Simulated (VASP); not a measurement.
Calculation: PBE GGA, VASP's PBE PAW potentials (set 64) (plane waves; VASP).

VASP ran on this input.

### INCAR
```
# general
SYSTEM  = ZrSe2
PREC    = Accurate
ENCUT   = 480
LREAL   = .FALSE.   # projection in real space or not
LASPH   = .TRUE.   # aspherical one-centre terms

# electronic loop
EDIFF   = 1E-7
NELM    = 100   # most electronic steps
ALGO    = Normal   # blocked Davidson
LMAXMIX = 4   # l cut-off of mixed one-centre charges

# smearing
ISMEAR  = 0
SIGMA   = 0.05   # width (eV)

# functional
GGA     = PE   # PBE

# ions
ISIF    = 2

# output
LWAVE   = .FALSE.
LCHARG  = .FALSE.
```

File KPOINTS:
```
K-points
0
G
 8 8 4
```

POSCAR:
```
ZrSe2
13.4512240
  0.1413550972  -0.2436100565   0.0000000000
  0.1413550972   0.2436100565   0.0000000000
  0.0000000000   0.0000000000   0.4999999929
Zr Se
1 2
Cartesian
  0.0000000000   0.0000000000   0.0000000000
  0.1413550972   0.0812035146   0.1175330201
  0.1413550972  -0.0812035146   0.3824669728
```

POTCAR, in this order: Zr_sv Se (PBE.64 set). Program: vasp_std.

What VASP printed:

### OUTCAR
```
 ion  position               nearest neighbor table
   1  0.000  0.000  0.000-   2 2.70   3 2.70   3 2.70   2 2.70   3 2.70   2 2.70
   2  0.333  0.667  0.235-   1 2.70   1 2.70   1 2.70
   3  0.667  0.333  0.765-   1 2.70   1 2.70   1 2.70
  LATTYP: Found a base centered orthorhombic cell.
 ALAT       =     3.8027981518
 B/A-ratio  =     1.7233906757
 C/A-ratio  =     1.7685955542
 Subroutine PRICEL returns:
 Original cell was already a primitive cell.
 Subroutine GETGRP returns: Found  4 space group operations
The static configuration has the point symmetry C_2h.
The dynamic configuration has the point symmetry C_2h.
 Subroutine INISYM returns: Found  4 space group operations
 Subroutine IBZKPT returns following result:
 Found     78 irreducible k-points:

 Following reciprocal coordinates:
            Coordinates               Weight
  0.000000  0.000000  0.000000      1.000000
  0.125000  0.000000  0.000000      4.000000
  0.250000  0.000000  0.000000      4.000000
  0.375000  0.000000  0.000000      4.000000
  0.500000  0.000000  0.000000      2.000000
  0.125000  0.125000  0.000000      2.000000
  0.250000  0.125000  0.000000      4.000000
  0.375000  0.125000  0.000000      4.000000
  0.500000  0.125000  0.000000      4.000000
 -0.375000  0.125000  0.000000      4.000000
 -0.250000  0.125000  0.000000      4.000000
 -0.125000  0.125000  0.000000      2.000000
  0.250000  0.250000  0.000000      2.000000
  0.375000  0.250000  0.000000      4.000000
  0.500000  0.250000  0.000000      4.000000
 -0.375000  0.250000  0.000000      4.000000
 -0.250000  0.250000  0.000000      2.000000
  0.375000  0.375000  0.000000      2.000000
  0.500000  0.375000  0.000000      4.000000
 -0.375000  0.375000  0.000000      2.000000
  0.500000  0.500000  0.000000      1.000000
  0.000000  0.000000  0.250000      2.000000
  0.125000  0.000000  0.250000      4.000000
 -0.125000  0.000000  0.250000      4.000000
  0.250000  0.000000  0.250000      4.000000
 -0.250000  0.000000  0.250000      4.000000
  0.375000  0.000000  0.250000      4.000000
 -0.375000 -0.000000  0.250000      4.000000
  0.500000  0.000000  0.250000      4.000000
  0.125000  0.125000  0.250000      4.000000
  0.250000  0.125000  0.250000      4.000000
 -0.250000 -0.125000  0.250000      4.000000
  0.375000  0.125000  0.250000      4.000000
 -0.375000 -0.125000  0.250000      4.000000
  0.500000  0.125000  0.250000      4.000000
  0.500000 -0.125000  0.250000      4.000000
 -0.375000  0.125000  0.250000      4.000000
  0.375000 -0.125000  0.250000      4.000000
 -0.250000  0.125000  0.250000      4.000000
  0.250000 -0.125000  0.250000      4.000000
   k-points           NKPTS =     78   k-points in BZ     NKDIM =     78   number of bands    NBANDS=     16
   number of dos      NEDOS =    301   number of ions     NIONS =      3
   total plane-waves  NPLWV =  37632
   dimension x,y,z NGX =    28 NGY =   28 NGZ =   48
   dimension x,y,z NGXF=    56 NGYF=   56 NGZF=   96
   ions per type =               1   2
   PREC   = accura    normal or accurate (medium, high low for compatibility)
   ISTART =      0    job   : 0-new  1-cont  2-samecut
   ICHARG =      2    charge: 1-file 2-atom 10-const
   ISPIN  =      1    spin polarized calculation?
   LNONCOLLINEAR =      F non collinear calculations
   LSORBIT =      F    spin-orbit coupling
   INIWAV =      1    electr: 0-lowe 1-rand  2-diag
   ENCUT  =  480.0 eV  35.28 Ry    5.94 a.u.   6.77  6.77 12.01*2*pi/ulx,y,z
   NELM   =    100;   NELMIN=  2; NELMDL= -5     # of ELM steps
   EDIFF  = 0.1E-06   stopping-criterion for ELM
...
```

**OSZICAR**
```
       N       E                     dE             d eps       ncg     rms          rms(c)
DAV:   1     0.171381166585E+03    0.17138E+03   -0.11227E+04  2496   0.127E+03
DAV:   2    -0.113942448249E+02   -0.18278E+03   -0.18007E+03  3296   0.294E+02
DAV:   3    -0.210145053792E+02   -0.96203E+01   -0.96073E+01  4440   0.642E+01
DAV:   4    -0.212633424386E+02   -0.24884E+00   -0.24880E+00  3384   0.854E+00
DAV:   5    -0.212677880393E+02   -0.44456E-02   -0.44454E-02  3920   0.953E-01    0.133E+01
DAV:   6    -0.196556682927E+02    0.16121E+01   -0.77703E+00  2880   0.146E+01    0.540E+00
DAV:   7    -0.195985028324E+02    0.57165E-01   -0.48836E-01  3312   0.421E+00    0.252E+00
DAV:   8    -0.195963135383E+02    0.21893E-02   -0.98155E-02  3448   0.197E+00    0.509E-01
DAV:   9    -0.195979446413E+02   -0.16311E-02   -0.92241E-03  3592   0.749E-01    0.232E-01
DAV:  10    -0.195982537441E+02   -0.30910E-03   -0.10677E-03  3712   0.268E-01    0.714E-02
DAV:  11    -0.195982670157E+02   -0.13272E-04   -0.55757E-05  3064   0.512E-02    0.243E-02
DAV:  12    -0.195982875075E+02   -0.20492E-04   -0.47115E-05  3104   0.424E-02    0.950E-03
DAV:  13    -0.195982906480E+02   -0.31404E-05   -0.27256E-06  3376   0.102E-02    0.280E-03
DAV:  14    -0.195982910536E+02   -0.40565E-06   -0.10620E-06  3248   0.686E-03    0.864E-04
DAV:  15    -0.195982910427E+02    0.10955E-07   -0.69898E-08  2480   0.169E-03
   1 F= -.19598291E+02 E0= -.19598291E+02  d E =-.419816E-09
```

OUTCAR:
```
------------------------ aborting loop because EDIFF is reached ----------------------------------------
  FORCE on cell =-STRESS in cart. coord.  units (eV):
  Direction    XX          YY          ZZ          XY          YZ          ZX
  --------------------------------------------------------------------------------------
  Total        0.1155576      0.3498439      0.2200554      0.0000000     -0.0490043      0.0000000
  in kB        2.2091090      6.6879473      4.2067874      0.0000000     -0.9368131      0.0000000
  external PRESSURE =       4.3679479 kB  Pullay stress =       0.0000000 kB
  volume of cell :       83.81
      direct lattice vectors                 reciprocal lattice vectors
     1.901399076 -3.276853438  0.000000000     0.262964259 -0.152585402  0.000000000
     1.901399076  3.276853438  0.000000000     0.262964259  0.152585402  0.000000000
     0.000000000  0.000000000  6.725611905     0.000000000  0.000000000  0.148685356
  FREE ENERGIE OF THE ION-ELECTRON SYSTEM (eV)
  ---------------------------------------------------
  free  energy   TOTEN  =       -19.5982910427 eV

  energy  without entropy=      -19.5982910423  energy(sigma->0) =      -19.59829104
```
(Selected blocks of OUTCAR.)

Without a dispersion term in the relaxation, distances and binding between the weakly bound layers, chains or molecules are unreliable, and so is what depends on them.

The compound is ZrSe2 in the 1T layered structure. This cell was strained or had an atom moved on purpose.
